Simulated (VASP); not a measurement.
Computed with PBE GGA with D3 dispersion (Becke-Johnson damping), VASP's PBE PAW potentials (set 64) (plane waves; VASP). For the first row: Run with 520 eV cut-off, 7×7×7 Γ-centred mesh, Gaussian smearing of 0.050 eV, potentials Sn_d Te.

| system | energy (eV/atom) |
|---|---|
| SnTe (rock salt) | -4.1746 |
| Sn atom | -0.6643 |
| Te atom | -0.7241 |

Atoms are spin-polarised in a large box without symmetry, with the spin fixed by Hund's rule, and may not be in the lowest state of each functional. In the Sn atom, the two p electrons are spread evenly over the three p orbitals; an atom with whole occupations can lie lower, which would make the cohesive energy smaller. No zero-point energy is added.  Spin-orbit coupling is left out, which shifts such energies by up to tenths of an eV for the heavy elements here.

Q: What is the cohesive energy per atom of SnTe?

A: The references average (1×(-0.6643) + 1×(-0.7241))/2 = -0.6942 eV, so the cohesive energy is -0.6942 − (-4.1746) = 3.480 eV/atom.
